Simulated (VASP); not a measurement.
Given:

```
Mo16Si
1.0
    6.30283     0.00000     0.00000
    3.15142     4.45678     0.00000
    0.00000     0.00000    20.69146
Mo Si
16 1
Cartesian
  0.00000   2.22839   7.00315
  3.15142   2.22839   7.00315
  1.57571   4.45678   7.00315
  4.72713   4.45678   7.00315
  0.00000   0.00000   9.23154
  3.15142   0.00000   9.23154
  1.57571   2.22839   9.23154
  4.72713   2.22839   9.23154
  0.00000   2.22839  11.45992
  3.15142   2.22839  11.45992
  1.57571   4.45678  11.45992
  4.72713   4.45678  11.45992
  0.00000   0.00000  13.68831
  3.15142   0.00000  13.68831
  1.57571   2.22839  13.68831
  4.72713   2.22839  13.68831
  0.00000   0.00000  16.33951
```

Method: PBE GGA, VASP's PBE PAW potentials (set 64) (plane waves; VASP). Settings: PREC = Normal, EDIFF = 1E-5, 400 eV cut-off, 5×6×1 Γ-centred mesh, first-order Methfessel-Paxton smearing of 0.10 eV, potentials Mo Si.

Question: The ions are relaxed. Which structure does the run end with?

Answer: 
```
Mo16Si
1.0
    6.30283     0.00000     0.00000
    3.15142     4.45678     0.00000
    0.00000     0.00000    20.69146
Mo Si
16 1
Cartesian
  6.30283   2.23593   7.11882
  3.15142   2.22085   7.11882
  4.73827   0.00000   7.10596
  1.56456   0.00000   7.10596
  0.00000   0.00000   9.23570
  3.15142   0.00000   9.24184
  1.57571   2.22839   9.23191
  4.72713   2.22839   9.23191
  6.30283   2.22802  11.49769
  3.15142   2.22876  11.49769
  4.70130   0.00000  11.46462
  1.60153   0.00000  11.46462
  0.00000   0.00000  13.59770
  3.15142   0.00000  13.61390
  1.57571   2.22839  13.70390
  4.72713   2.22839  13.70390
  0.00000   0.00000  15.93628
```

Question: How much energy does the relaxation gain?

Answer: The energy (σ→0) changes by -40.6 meV/atom, in 15 ionic steps.

```
step  E(σ→0) (eV)  max force (eV/Å)  pressure (GPa)  volume (Å³)
----  -----------  ----------------  --------------  -----------
1       -169.3518             2.285           -4.89       581.23
2       -169.7683             1.448           -4.19       581.23
3       -169.8443             0.844           -3.61       581.23
4       -169.8447             0.738           -3.67       581.23
5       -169.9196             0.725           -3.41       581.23
6       -169.9846             0.663           -2.86       581.23
7       -170.0242             0.358           -2.57       581.23
8       -170.0244             0.333           -2.59       581.23
9       -170.0374             0.165           -2.37       581.23
10      -170.0374             0.163           -2.35       581.23
11      -170.0422             0.060           -2.25       581.23
12      -170.0422             0.057           -2.25       581.23
13      -170.0426             0.048           -2.26       581.23
14      -170.0426             0.051           -2.26       581.23
15      -170.0428             0.022           -2.27       581.23
```

The cell is a thin slab with vacuum, built from Mo (bcc): (110) face, Si adsorbed on top of a Mo atom. Symmetry holds the Si above that atom during the relaxation, so this needn't be the most stable site.
